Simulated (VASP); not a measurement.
# Cd2TeO (P6/mmm) in VASP: a series of runs

The runs below take Cd2TeO through relaxation of cell and atoms, with PBE.

Program: VASP 6.6.1. These are calculated values, not measurements. Logs are shortened: lines on timing, memory, paths and dates and some standing lists are left out, and cuts for length are marked.

**1. Starting point**

Symmetry: P6/mmm, No. 191, hexagonal system. Conventional cell: a = 4.545 Å, b = 4.545 Å, c = 4.772 Å, α = 90.00°, β = 90.00°, γ = 120.00°. Cd (site symmetry -6m2) is surrounded by 3 Cd at 2.62 Å and 3 O at 2.62 Å. Te (site symmetry 6/mmm) has 2 O at 2.39 Å as nearest neighbours. O (site symmetry 6/mmm) is surrounded by 2 Te at 2.39 Å and 6 Cd at 2.62 Å.

The cell was built by a generator and needn't be a form met in nature.

**2. Relaxation of cell and atoms, PBE**

INCAR reads:

```
ALGO     = Fast           # electronic algorithm
EDIFF    = 1E-4           # SCF threshold, eV
EDIFFG   = -0.08          # ionic threshold
ENCUT    = 520            # plane-wave cutoff, eV
GGA      = PE             # functional
IBRION   = 2              # ionic algorithm
ISIF     = 3              # what is computed and relaxed
ISMEAR   = 0              # smearing method
LASPH    = T              # aspherical terms in the spheres
LCHARG   = F              # write CHGCAR
LREAL    = F              # projectors in reciprocal space
LWAVE    = F              # write WAVECAR
NELM     = 60             # most SCF steps
NSW      = 24             # ionic steps
PREC     = Normal         # precision mode
SIGMA    = 0.15           # smearing width, eV
```

KPOINTS reads:

```
k-points
0
Gamma
  4 4 3
```

POSCAR reads:

```
Cd2TeO
1.0
    4.5445389800      0.0000000000      0.0000000000
   -2.2722694900      3.9356862000      0.0000000000
    0.0000000000      0.0000000000      4.7717665200
Cd Te O
2 1 1
Direct
    0.3333333300      0.6666666700      0.0000000000
    0.6666666700      0.3333333300      0.0000000000
    0.0000000000      0.0000000000      0.5000000000
    0.0000000000      0.0000000000      0.0000000000
```

Potentials or basis: VASP PAW PBE potentials, release 64 (Cd, Te, O).

Run with:

```sh
cat potpaw_PBE.64/Cd/POTCAR potpaw_PBE.64/Te/POTCAR potpaw_PBE.64/O/POTCAR > POTCAR
mpirun -np 1 vasp_std > vasp.out
```

OUTCAR:

```text
EDIFF = 1E-4
   EDIFFG = -0.08
   ENCUT = 520
   GGA = PE
   IBRION = 2
   ISIF = 3
   ISMEAR = 0
   LASPH = T
   LREAL = F
   NELM = 60
   NSW = 24
   PREC = Normal

 ion  position               nearest neighbor table
   1  0.333  0.667  0.000-   2 2.62   4 2.62   2 2.62   4 2.62   4 2.62   2 2.62   3 3.55   3 3.55
                             3 3.55   3 3.55   3 3.55   3 3.55
   2  0.667  0.333  0.000-   1 2.62   4 2.62   1 2.62   4 2.62   4 2.62   1 2.62   3 3.55   3 3.55
                             3 3.55   3 3.55   3 3.55   3 3.55
   3  0.000  0.000  0.500-   4 2.39   4 2.39   1 3.55   1 3.55   2 3.55   2 3.55   1 3.55   1 3.55
                             2 3.55   2 3.55   2 3.55   2 3.55   1 3.55   1 3.55
   4  0.000  0.000  0.000-   3 2.39   3 2.39   1 2.62   2 2.62   1 2.62   2 2.62   2 2.62   1 2.62

  LATTYP: Found a hexagonal cell.
 ALAT       =     4.5445389800
 C/A-ratio  =     1.0500001300

  Lattice vectors:

 A1 = (   4.5445389800,   0.0000000000,   0.0000000000)
 A2 = (  -2.2722694900,   3.9356862000,   0.0000000000)
 A3 = (   0.0000000000,   0.0000000000,   4.7717665200)

Analysis of symmetry for initial positions (statically):
=====================================================================
 Subroutine PRICEL returns:
 Original cell was already a primitive cell.

 Routine SETGRP: Setting up the symmetry group for a
 hexagonal supercell.

 Subroutine GETGRP returns: Found 24 space group operations
 (whereof 24 operations were pure point group operations)
 out of a pool of 24 trial point group operations.

The static configuration has the point symmetry D_6h.

Analysis of symmetry for dynamics (positions and initial velocities):
=====================================================================
 Subroutine PRICEL returns:
 Original cell was already a primitive cell.

 Routine SETGRP: Setting up the symmetry group for a
 hexagonal supercell.

 Subroutine GETGRP returns: Found 24 space group operations
 (whereof 24 operations were pure point group operations)
 out of a pool of 24 trial point group operations.

The dynamic configuration has the point symmetry D_6h.

 Subroutine INISYM returns: Found 24 space group operations
 (whereof 24 operations are pure point group operations),
 and found     1 'primitive' translations

----------------------------------------------------------------------------------------

                                     Primitive cell

  volume of cell :      85.3472

  direct lattice vectors                    reciprocal lattice vectors
     4.544538980  0.000000000  0.000000000     0.220044322  0.127042649  0.000000000
    -2.272269490  3.935686200  0.000000000     0.000000000  0.254085298  0.000000000
     0.000000000  0.000000000  4.771766520     0.000000000  0.000000000  0.209565995

  length of vectors
     4.544538980  4.544538976  4.771766520     0.254085298  0.254085298  0.209565995

  position of ions in fractional coordinates (direct lattice)
     0.333333330  0.666666670  0.000000000
     0.666666670  0.333333330  0.000000000
     0.000000000  0.000000000  0.500000000
     0.000000000  0.000000000  0.000000000

  ion indices of the primitive-cell ions
   primitive index   ion index
                 1           1
                 2           2
                 3           3
                 4           4

----------------------------------------------------------------------------------------

 KPOINTS: k-points

Automatic generation of k-mesh.
 Grid dimensions read from file:
 generate k-points for:    4    4    3

 Generating k-lattice:

  Cartesian coordinates                     Fractional coordinates (reciprocal lattice)
     0.055011081  0.031760662  0.000000000     0.250000000 -0.000000000  0.000000000
     0.000000000  0.063521324  0.000000000     0.000000000  0.250000000  0.000000000
     0.000000000  0.000000000  0.069855332     0.000000000  0.000000000  0.333333333

  Length of vectors
     0.063521324  0.063521324  0.069855332

  Shift w.r.t. Gamma in fractional coordinates (k-lattice)
     0.000000000  0.000000000  0.000000000

 Subroutine IBZKPT returns following result:
 ===========================================

 Found      8 irreducible k-points:

 Following reciprocal coordinates:
            Coordinates               Weight
  0.000000  0.000000  0.000000      1.000000
  0.250000  0.000000  0.000000      6.000000
  0.500000  0.000000  0.000000      3.000000
  0.250000  0.250000  0.000000      6.000000
  0.000000  0.000000  0.333333      2.000000
  0.250000  0.000000  0.333333     12.000000
  0.500000  0.000000  0.333333      6.000000
  0.250000  0.250000  0.333333     12.000000
   k-points           NKPTS =      8   k-points in BZ     NKDIM =      8   number of bands    NBANDS=     22
   number of dos      NEDOS =    301   number of ions     NIONS =      4
   total plane-waves  NPLWV =  21952
   dimension x,y,z NGX =    28 NGY =   28 NGZ =   28
   dimension x,y,z NGXF=    56 NGYF=   56 NGZF=   56
   ions per type =               2   1   1
   NGX,Y,Z   is equivalent  to a cutoff of  10.24, 10.24,  9.76 a.u.
   NGXF,Y,Z  is equivalent  to a cutoff of  20.49, 20.49, 19.51 a.u.
 SYSTEM =  unknown system
   PREC   = normal    normal or accurate (medium, high low for compatibility)
   ISTART =      0    job   : 0-new  1-cont  2-samecut
   ICHARG =      2    charge: 1-file 2-atom 10-const
   ISPIN  =      1    spin polarized calculation?
   LNONCOLLINEAR =      F non collinear calculations
   LSORBIT =      F    spin-orbit coupling
   LASPH  =      T    aspherical Exc in radial PAW
   ENCUT  =  520.0 eV  38.22 Ry    6.18 a.u.   8.45  8.45  8.87*2*pi/ulx,y,z
   NELM   =     60;   NELMIN=  2; NELMDL= -5     # of ELM steps
   EDIFF  = 0.1E-03   stopping-criterion for ELM
   LREAL  =      F    real-space projection
   EDIFFG = -.8E-01   stopping-criterion for IOM
   NSW    =     24    number of steps for IOM
   IBRION =      2    ionic relax: 0-MD 1-quasi-New 2-CG
   NFREE  =      1    steps in history (QN), initial steepest desc. (CG)
   ISIF   =      3    stress and relaxation
   ISYM   =      2    0-nonsym 1-usesym 2-fastsym
   POTIM  = 0.5000    time-step for ionic-motion
   TEBEG  =    0.0;   TEEND  =   0.0 temperature during run
   PSTRESS=    0.0 pullay stress
   NELECT =      36.0000    total number of electrons
   NUPDOWN=      -1.0000    fix difference up-down
   EMIN   =  10.00;   EMAX   =-10.00  energy-range for DOS
   EFERMI =   0.00;   METHOD = LEGACY
   ISMEAR =     0;   SIGMA  =   0.15  broadening in eV -4-tet -1-fermi 0-gaus
   EFERMI_NEDOS =   21; number of points for ismear=-14 and -15
   IALGO  =     68    algorithm
   IMIX   =      4    mixing-type and parameters
     AMIX     =   0.40;   BMIX     =  1.00
     AMIX_MAG =   1.60;   BMIX_MAG =  1.00
  volume/ion in A,a.u.               =      21.34       143.99
  Fermi-wavevector in a.u.,A,eV,Ry     =   1.227757  2.320125 20.509257  1.507388
  Thomas-Fermi vector in A             =   2.362709
   LORBIT       =      0    0 simple, 1 ext, 2 COOP (PROOUT), +10 PAW based schemes
   GGA     = PE    functional components
   LHFCALC =     F    Hartree Fock is set to
   AEXX    =    0.0000 exact exchange contribution
   IVDW    =     0    specifies the selected vdW correction
   LEPSILON=     F    determine dielectric tensor
   LRPA    =     F    only Hartree local field effects (RPA)
 conjugate gradient relaxation of ions
 non-spin polarized calculation
 RMM-DIIS sequential band-by-band and
 Gauss-broadening in eV      SIGMA  =   0.15
  energy-cutoff  :      520.00
  volume of cell :       85.35
 maximum number of plane-waves:      2316
   NGX = 17   NGY = 17   NGZ = 17

--------------------------------------- Ionic step        1  -------------------------------------------

 number of electron      36.0000007 magnetization

 Free energy of the ion-electron system (eV)
  ---------------------------------------------------
  ext. energy  EPLUGINS =         0.00000000
  ---------------------------------------------------
  free energy    TOTEN  =        -9.12742548 eV

  energy without entropy =       -9.10352778  energy(sigma->0) =       -9.11547663

------------------------ aborting loop because EDIFF is reached ----------------------------------------

  FORCE on cell =-STRESS in cart. coord.  units (eV):
  Direction    XX          YY          ZZ          XY          YZ          ZX
  --------------------------------------------------------------------------------------
  -------------------------------------------------------------------------------------
  Total        5.2879916      5.2879916     -0.6205043      0.0000000     -0.0000000      0.0000000
  in kB       99.2685913     99.2685911    -11.6483905      0.0000000     -0.0000000      0.0000000
  external PRESSURE =      62.2962640 kB  Pullay stress =       0.0000000 kB
[... 95 lines left out ...]
  FREE ENERGIE OF THE ION-ELECTRON SYSTEM (eV)
  ---------------------------------------------------
  free  energy   TOTEN  =        -9.4151172918 eV

  energy  without entropy=       -9.3869791854  energy(sigma->0) =       -9.40104824

 E-fermi :   3.9288     XC(G=0): -10.1607

 val. band max:        3.8962076261   @ k =   0.2500   0.2500   0.3333
 cond. band min:       4.0030396331   @ k =   0.2500   0.0000   0.0000
 fundamental gap:      0.1068320070
 Fermi energy:         3.9287987478

 k-point     1 :       0.0000    0.0000    0.0000
  band No.  band energies     occupation
      1     -15.4231      2.00000
      2      -5.6405      2.00000
      3      -4.8450      2.00000
      4      -4.8022      2.00000
      5      -4.8022      2.00000
      6      -4.7600      2.00000
[... 174 lines left out ...]
      6      -4.7658      2.00000
[... 14 lines left out ...]
     21       7.4932      0.00000
     22       7.5059      0.00000

[... ionic steps 4 to 11 ...]

--------------------------------------- Ionic step       12  -------------------------------------------

 number of electron      36.0000031 magnetization

------------------------ aborting loop because EDIFF is reached ----------------------------------------

  FORCE on cell =-STRESS in cart. coord.  units (eV):
  Direction    XX          YY          ZZ          XY          YZ          ZX
  --------------------------------------------------------------------------------------
  -------------------------------------------------------------------------------------
  Total        0.4567392      0.4567392      1.1224208     -0.0000000      0.0000000      0.0000000
  in kB        7.6185180      7.6185180     18.7222440     -0.0000000      0.0000000      0.0000000
  external PRESSURE =      11.3197600 kB  Pullay stress =       0.0000000 kB
[... 61 lines left out ...]
  energy  without entropy=       -9.5750031992  energy(sigma->0) =       -9.58717755

--------------------------------------- Ionic step       14  -------------------------------------------

 number of electron      36.0000009 magnetization

 Free energy of the ion-electron system (eV)
  ---------------------------------------------------
  ext. energy  EPLUGINS =         0.00000000
  ---------------------------------------------------
  free energy    TOTEN  =        -9.61025678 eV

  energy without entropy =       -9.58570909  energy(sigma->0) =       -9.59798293

 E-fermi :   2.7750     XC(G=0):  -9.5604

 val. band max:        2.6907195558   @ k =   0.2500   0.2500   0.3333
 cond. band min:       2.8170966097   @ k =   0.5000   0.0000   0.0000
 fundamental gap:      0.1263770540
 Fermi energy:         2.7750466241

 k-point     1 :       0.0000    0.0000    0.0000
  band No.  band energies     occupation
      1     -15.7554      2.00000
      2      -6.7214      2.00000
      3      -5.6429      2.00000
      4      -5.5686      2.00000
      5      -5.5686      2.00000
      6      -5.5135      2.00000
[... 220 lines left out ...]
  FREE ENERGIE OF THE ION-ELECTRON SYSTEM (eV)
  ---------------------------------------------------
  free  energy   TOTEN  =        -9.6102567781 eV

  energy  without entropy=       -9.5857090900  energy(sigma->0) =       -9.59798293

 reached required accuracy - stopping structural energy minimisation
```

Run time: 54 s. Hardware: 1 thread of AMD EPYC 9R45 (Zen 5), shared host; peak memory 0.13 GiB.

What came out:

| Item | Value |
| --- | --- |
| Free energy | -9.6103 eV |
| Relaxed volume | 24.46 Å³/atom |
| Relaxed cell | a = 5.173 Å, b = 5.173 Å, c = 4.222 Å, α = 90.00°, β = 90.00°, γ = 120.00° |
| Space group after relaxing (to 0.05 Å) | P6/mmm (No. 191) |
| Energy gained by relaxing | 120.7 meV/atom |
| Ionic steps | 14 |
| Pressure after relaxing | -0.3 GPa |
| Band gap on the k mesh | none (metal or under the smearing width) |

Stress tensor (GPa, compression positive):
```
-0.26  0.00  0.00
 0.00 -0.26  0.00
 0.00  0.00 -0.38
```

The path:
| step | energy change (eV) | largest force (eV/Å) | pressure (GPa) | volume (Å³) |
| --- | --- | --- | --- | --- |
| 1 | 0.0000 | 0.0000 | 6.23 | 85.35 |
| 2 | -0.2874 | 0.0000 | -1.93 | 95.86 |
| 3 | -0.2877 | 0.0000 | -1.66 | 95.41 |
| 4 | -0.3614 | 0.0000 | -0.58 | 93.41 |
| 5 | -0.4009 | 0.0000 | 1.12 | 91.16 |
| 6 | -0.2305 | 0.0000 | 7.92 | 86.41 |
| 7 | -0.4028 | 0.0000 | 1.62 | 90.76 |
| 8 | -0.4499 | 0.0000 | 0.99 | 93.15 |
| 9 | -0.4739 | 0.0000 | 0.98 | 95.07 |
| 10 | -0.4231 | 0.0000 | 1.35 | 98.74 |
| 11 | -0.4765 | 0.0000 | 1.07 | 95.61 |
| 12 | -0.4765 | 0.0000 | 1.13 | 96.05 |
| 13 | -0.4719 | 0.0000 | -1.57 | 100.02 |
| 14 | -0.4828 | 0.0000 | -0.30 | 97.84 |

Final structure:
```
CELL_PARAMETERS angstrom
5.17288 0.00000 0.00000
-2.58644 4.47985 0.00000
0.00000 0.00000 4.22212
ATOMIC_POSITIONS crystal
Cd 0.33333 0.66667 0.00000
Cd 0.66667 0.33333 0.00000
Te 0.00000 0.00000 0.50000
O 0.00000 0.00000 0.00000
```

Caveat: the k mesh is coarse (spacing up to 0.44 Å⁻¹), so the values aren't converged; the relaxation stopped at a loose force limit of 0.08 eV/Å, so its end isn't a converged minimum. Spin-orbit coupling is left out, which matters for the levels of Te.

(Continued in part 2 of 3.)
